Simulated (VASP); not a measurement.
Input:

```xyz
1
Lattice="-1.5091 1.5091 1.5091 1.5091 -1.5091 1.5091 1.5091 1.5091 -1.5091" Properties=species:S:1:pos:R:3 pbc="T T T"
Li     0.0000     0.0000     0.0000
```

Level of theory: PBE GGA, VASP's PBE PAW potentials (set 64) (plane waves; VASP 6.6.1). Settings: 620 eV cut-off, 17×17×17 Γ-centred mesh, first-order Methfessel-Paxton smearing of 0.10 eV, potentials Li_sv.

Energy and stress use the plane-wave basis of the starting cell.

Q: The ions, cell shape and volume at an external pressure of 20.0 GPa are relaxed. What does this cell relax into?

A: 
```xyz
1
Lattice="-1.4209 1.4209 1.4209 1.4209 -1.4209 1.4209 1.4209 1.4209 -1.4209" Properties=species:S:1:pos:R:3 pbc="T T T"
Li     0.0000     2.8418     0.0000
```
Space group Im-3m (229), at a tolerance of 0.03 Å.

Q: How do energy and volume change from the first to the last step?

A: The energy (σ→0) changes by +205.2 meV/atom and the volume by -16.5 %, in 4 ionic steps.

The compound is Li in the bcc structure. This run relaxes it under an external pressure of 20 GPa. Symmetry was kept, so distortions that lower it aren't found.
